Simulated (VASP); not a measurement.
Write the native input for VASP 6.6.1 that does the following.

```yaml
Task: relaxation of cell and atoms
Functional: PBE
Potentials_or_basis: VASP PAW PBE potentials, release 64 (Ta_pv, Be)
Cutoff: 600 eV
k_mesh: 11 × 11 × 11
Occupations: methfessel-paxton, width 0.1 eV
Spin: no spin polarisation
Further_INCAR_settings: ALGO = Fast; EDIFF = 1e-06; IBRION = 2; EDIFFG = -0.02; NSW = 40; ISIF = 3
```

The structure of TaBe lies in POSCAR:

```
TaBe
1.0
    0.0000000000      2.1670045700      2.1670045700
    2.1670045700      0.0000000000      2.1670045700
    2.1670045700      2.1670045700      0.0000000000
Ta Be
1 1
Direct
    0.5000000000      0.5000000000      0.5000000000
    0.0000000000      0.0000000000      0.0000000000
```

The cell was built by a generator and needn't be a form met in nature.

The input as run:

INCAR

```
SYSTEM = TaBe
PREC     = Accurate       ! precision mode
ENCUT    = 600            ! plane-wave cutoff, eV
EDIFF    = 1E-6           ! SCF threshold, eV
ISMEAR   = 1              ! smearing method
SIGMA    = 0.1            ! smearing width, eV
LREAL    = .FALSE.        ! projectors in reciprocal space
LASPH    = .TRUE.         ! aspherical terms in the spheres
NELM     = 60             ! most SCF steps
ALGO     = Fast           ! electronic algorithm
ISIF     = 3              ! what is computed and relaxed
LWAVE    = .FALSE.        ! write WAVECAR
LCHARG   = .FALSE.        ! write CHGCAR
GGA      = PE             ! functional
IBRION   = 2              ! ionic algorithm
NSW      = 40             ! ionic steps
EDIFFG   = -0.02          ! ionic threshold
```

KPOINTS

```
Automatic mesh
0
G
  11 11 11
  0 0 0
```

Potentials or basis: VASP PAW PBE potentials, release 64 (Ta_pv, Be).

The run is started by

```sh
$ cat potpaw_PBE.64/Ta_pv/POTCAR potpaw_PBE.64/Be/POTCAR > POTCAR
$ mpirun -np 1 vasp_std > vasp.out
```

It gave:

```
Relaxed volume                         : 13.86 Å³/atom
Relaxed cell                           : a = 3.397 Å, b = 3.397 Å, c = 3.397 Å, α = 60.00°, β = 60.00°, γ = 60.00°
Space group after relaxing (to 0.05 Å) : Fm-3m (No. 225)
Energy gained by relaxing              : 819.9 meV/atom
Ionic steps                            : 5
Pressure after relaxing                : 0.0 GPa
Band gap on the k mesh                 : none (metal or under the smearing width)
```

Caveat: the volume moved by over 15 % at a fixed basis, so the end points are rough.

It took 28 s on 1 thread of Intel(R) Xeon(R) 6975P-C (Granite Rapids), with other jobs on the host, peak memory 0.15 GiB.
